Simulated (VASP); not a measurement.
Given:

```
HgS
1.0
    0.00000     2.92500     2.92500
    2.92500     0.00000     2.92500
    2.92500     2.92500     0.00000
Hg S
1 1
Direct
  0.00000   0.00000   0.00000
  0.25000   0.25000   0.25000
```

All values below come from PBE GGA, VASP's PBE PAW potentials (set 64) (plane waves; VASP). Run with 400 eV cut-off, 7×7×7 Γ-centred mesh, Gaussian smearing of 0.050 eV, potentials Hg S.

### Question
Give the stress tensor in GPa (positive for a compressed cell).

### Answer

```
4.74  0.00  0.00
0.00  4.74  0.00
0.00  0.00  4.74
```
The pressure is its mean diagonal, 4.74 GPa.

The compound is HgS in the zinc blende structure, metacinnabar; cinnabar is the stable form. The cell was not relaxed at this level.
